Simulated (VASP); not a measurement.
# VASP 6.6.1, r²SCAN single-point calculation, LaAs (strained zincblende)

INCAR

```
NBANDS = 15
PREC = Accurate
ISMEAR = 0
LCHARG = .TRUE.
LWAVE = .FALSE.
LASPH = .TRUE.
EDIFF = 1E-7
LELF = .TRUE.
LREAL = .FALSE.
ALGO = Normal
ENCUT = 520
SIGMA = 0.01
METAGGA = R2SCAN
IBRION = -1
NELM = 120
NSW = 0
ISIF = 2
```

KPOINTS

```
KPOINTS created by Atomic Simulation Environment
0
Gamma
6 6 6
0 0 0
```

KPOINTS_OPT

```
special points
7
Reciprocal
0.0000000000 0.0000000000 0.0000000000 1
-0.5000000000 -0.5000000000 0.0000000000 1
-0.3750000000 -0.3750000000 0.2500000000 1
-0.3750000000 0.0000000000 0.3750000000 1
0.0000000000 0.0000000000 0.5000000000 1
-0.5000000000 -0.2500000000 0.2500000000 1
0.2500000000 -0.5000000000 -0.2500000000 1
```

POSCAR

```
La As
 1.0000000000000000
    -0.0085003289000000    3.4001315603000002    3.4001315603000002
     3.4001315603000002   -0.0085003289000000    3.4001315603000002
     3.3916312313999999    3.3916312313999999    0.0000000000000000
 La  As
   1   1
Cartesian
 -0.0000000000000000 -0.0000000000000000 -0.0035632183263388
  1.6958156157000004  1.6958156157000004  1.7036289984763393
```

VASP ran with the recommended PBE PAW datasets (16 valence electrons in the cell).

Command

```
mpirun -np 1 vasp_std
```

From OUTCAR

```
k-points           NKPTS =     46   k-points in BZ     NKDIM =     46   number of bands    NBANDS=     15

   NELECT =      16.0000    total number of electrons

   dimension x,y,z NGX =    36 NGY =   36 NGZ =   36
   dimension x,y,z NGXF=    72 NGYF=   72 NGZF=   72

  energy-cutoff  :      520.00
  volume of cell :       78.62
      direct lattice vectors                 reciprocal lattice vectors
    -0.008500329  3.400131560  3.400131560    -0.146686417  0.146686417  0.147053133
     3.400131560 -0.008500329  3.400131560     0.146686417 -0.146686417  0.147053133
     3.391631231  3.391631231  0.000000000     0.147421688  0.147421688 -0.147053133

 k-points in reciprocal lattice and weights: KPOINTS created by Atomic Simulation Env
   0.00000000  0.00000000  0.00000000       0.005
   0.16666667 -0.00000000  0.00000000       0.019
   0.33333333 -0.00000000  0.00000000       0.019
   0.50000000 -0.00000000  0.00000000       0.009
   0.16666667  0.16666667  0.00000000       0.009
   0.33333333  0.16666667  0.00000000       0.019
   0.50000000  0.16666667  0.00000000       0.019
  -0.33333333  0.16666667  0.00000000       0.019
   ...

 E-fermi :   3.1050

 k-point     1 :       0.0000    0.0000    0.0000
  band No.  band energies     occupation
      1     -30.0778      2.00000
      2     -13.2987      2.00000
      3     -13.2985      2.00000
      4     -13.2982      2.00000
      5      -6.2693      2.00000
      6       1.8643      2.00000
      7       1.8745      2.00000
      8       1.8849      2.00000
      9       5.0403      0.00000
     10       6.1852      0.00000
     11       6.1866      0.00000
     12       6.1879      0.00000
     13       6.3615      0.00000
     14       6.3620      0.00000
     15       6.3626      0.00000

 k-point     2 :       0.1667   -0.0000    0.0000
  band No.  band energies     occupation
      1     -30.0748      2.00000
      2     -13.3700      2.00000
      3     -13.3064      2.00000
      4     -13.3062      2.00000
      5      -6.1341      2.00000
      6       1.7138      2.00000
      7       1.9824      2.00000
      8       1.9940      2.00000
      9       5.4792      0.00000
     10       6.0209      0.00000
     11       6.0267      0.00000
     12       6.1669      0.00000
     13       6.2989      0.00000
     14       6.2991      0.00000
     15       6.3640      0.00000

 k-point     3 :       0.3333   -0.0000    0.0000
  band No.  band energies     occupation
      1     -30.0686      2.00000
      2     -13.5062      2.00000
      3     -13.3222      2.00000
      4     -13.3222      2.00000
      5      -5.8818      2.00000
      6       1.7244      2.00000
      7       2.1851      2.00000
      8       2.1915      2.00000
      9       5.7979      0.00000
     10       5.9680      0.00000
     11       5.9777      0.00000
     12       6.1377      0.00000
     13       6.3042      0.00000
     14       6.3045      0.00000
     15       6.3672      0.00000

 k-point     4 :       0.5000   -0.0000    0.0000
  band No.  band energies     occupation
      1     -30.0655      2.00000
      2     -13.5714      2.00000
      3     -13.3302      2.00000
      4     -13.3300      2.00000
      5      -5.7659      2.00000
      6       1.8902      2.00000
      7       2.2713      2.00000
      8       2.2747      2.00000
      9       5.7928      0.00000
     10       6.0425      0.00000
     11       6.0463      0.00000
     12       6.0502      0.00000
     13       6.3116      0.00000
     14       6.3123      0.00000
     15       6.3687      0.00000

 k-point     5 :       0.1667    0.1667    0.0000
  band No.  band energies     occupation
      1     -30.0737      2.00000
      2     -13.3758      2.00000
      3     -13.3185      2.00000
      4     -13.3177      2.00000
      5      -6.0888      2.00000
      6       1.5536      2.00000
      7       2.0894      2.00000
      8       2.1077      2.00000
      9       5.5113      0.00000
     10       5.7096      0.00000
     11       6.2042      0.00000
     12       6.2203      0.00000
     13       6.2225      0.00000
     14       6.3676      0.00000
     15       6.3721      0.00000

 k-point     6 :       0.3333    0.1667    0.0000
  band No.  band energies     occupation
      1     -30.0685      2.00000
      2     -13.4785      2.00000
      3     -13.3385      2.00000
      4     -13.3354      2.00000
      5      -5.8757      2.00000
      6       1.5015      2.00000
      7       2.2806      2.00000
      8       2.3424      2.00000
      9       5.3672      0.00000
     10       5.9267      0.00000
     11       6.1218      0.00000
     12       6.2107      0.00000
     13       6.2679      0.00000
     14       6.3340      0.00000
     15       6.3814      0.00000

 k-point     7 :       0.5000    0.1667    0.0000
  band No.  band energies     occupation
      1     -30.0644      2.00000
      2     -13.5561      2.00000
      3     -13.3633      2.00000
      4     -13.3416      2.00000
      5      -5.7168      2.00000
      6       1.8123      2.00000
      7       2.2909      2.00000
      8       2.4477      2.00000
      9       5.4511      0.00000
     10       5.9874      0.00000
     11       6.0721      0.00000
     12       6.1481      0.00000
     13       6.2911      0.00000
     14       6.3217      0.00000
     15       6.3868      0.00000

 k-point     8 :      -0.3333    0.1667    0.0000
  band No.  band energies     occupation
      1     -30.0655      2.00000
      2     -13.5348      2.00000
      3     -13.3688      2.00000
      4     -13.3302      2.00000
      5      -5.7553      2.00000
      6       1.8865      2.00000
      7       2.1734      2.00000
      8       2.3434      2.00000
      9       5.6409      0.00000
     10       5.8599      0.00000
     11       6.0691      0.00000
     12       6.1532      0.00000
     13       6.2983      0.00000
     14       6.3106      0.00000
     15       6.3917      0.00000

 k-point     9 :      -0.1667    0.1667    0.0000
  band No.  band energies     occupation
      1     -30.0707      2.00000
      2     -13.4423      2.00000
      3     -13.3413      2.00000
      4     -13.3125      2.00000
      5      -5.9598      2.00000
      6       1.6458      2.00000
      7       2.1204      2.00000
      8       2.1572      2.00000
      9       5.7551      0.00000
     10       5.7639      0.00000
     11       6.0071      0.00000
     12       6.2219      0.00000
     13       6.2637      0.00000
     14       6.3194      0.00000
     15       6.3861      0.00000

 k-point    10 :       0.3333    0.3333    0.0000
  band No.  band energies     occupation
      1     -30.0654      2.00000
      2     -13.5206      2.00000
      3     -13.3578      2.00000
      4     -13.3565      2.00000
      5      -5.7505      2.00000
      6       1.2545      2.00000
      7       2.6534      2.00000
      8       2.6667      2.00000
      9       4.8906      0.00000
     10       6.0257      0.00000
     11       6.1507      0.00000
     12       6.2476      0.00000
     13       6.2493      0.00000
     14       6.3699      0.00000
     15       6.3981      0.00000

 k-point    11 :       0.5000    0.3333    0.0000
  band No.  band energies     occupation
      1     -30.0623      2.00000
      2     -13.5633      2.00000
      3     -13.3883      2.00000
      4     -13.3644      2.00000
      5      -5.6311      2.00000
      6       1.4002      2.00000
      7       2.7591      2.00000
      8       2.8308      2.00000
      9       4.8927      0.00000
     10       5.9807      0.00000
     11       6.1136      0.00000
     12       6.2178      0.00000
     13       6.2511      0.00000
     14       6.3527      0.00000
     15       6.4206      0.00000

 k-point    12 :      -0.3333    0.3333    0.0000
  band No.  band energies     occupation
      1     -30.0624      2.00000
      2     -13.5501      2.00000
      3     -13.4153      2.00000
      4     -13.3513      2.00000
      5      -5.6299      2.00000
      6       1.8127      2.00000
      7       2.4096      2.00000
      8       2.6581      2.00000
      9       4.9401      0.00000
     10       5.9702      0.00000
     11       6.0783      0.00000
     12       6.1970      0.00000
     13       6.2819      0.00000
     14       6.3256      0.00000
     15       6.4169      0.00000

 k-point    13 :       0.5000    0.5000    0.0000
  band No.  band energies     occupation
      1     -30.0612      2.00000
      2     -13.5887      2.00000
      3     -13.3773      2.00000
      4     -13.3757      2.00000
      5      -5.5944      2.00000
      6       1.2040      2.00000
      7       3.0367      2.00000
      8       3.0468      2.00000
      9       4.8297      0.00000
     10       5.9694      0.00000
     11       6.1387      0.00000
     12       6.2174      0.00000
     13       6.2205      0.00000
     14       6.3773      0.00000
     15       6.4091      0.00000

 ...

  Total       -0.0315132     -0.0315132     -0.0321330      0.0218128      0.0000000      0.0000000
  in kB       -0.6422266     -0.6422266     -0.6548586      0.4445368      0.0000000      0.0000000
  external PRESSURE =      -0.6464373 kB  Pullay stress =       0.0000000 kB

 POSITION                                       TOTAL-FORCE (eV/Angst)
 -----------------------------------------------------------------------------------
      3.39163      3.39163      6.79670        -0.000000     -0.000000     -0.000264
      1.69582      1.69582      1.70363         0.000000      0.000000      0.000264
 -----------------------------------------------------------------------------------
    total drift:                                0.000000      0.000000     -0.001120

  FREE ENERGIE OF THE ION-ELECTRON SYSTEM (eV)
  ---------------------------------------------------
  free  energy   TOTEN  =       -47.1189249366 eV

  energy  without entropy=      -47.1189249366  energy(sigma->0) =      -47.11892494
```

The gap between bands v and c is 1.68 eV and the least direct gap is 1.68 eV. The pressure is -0.1 GPa.

Band v is the last that the valence electrons fill when counted band by band, and c is the next.

The run took about 3 min on one core of a shared host (Intel Xeon Platinum 8488C) and held 0.28 GiB at most.
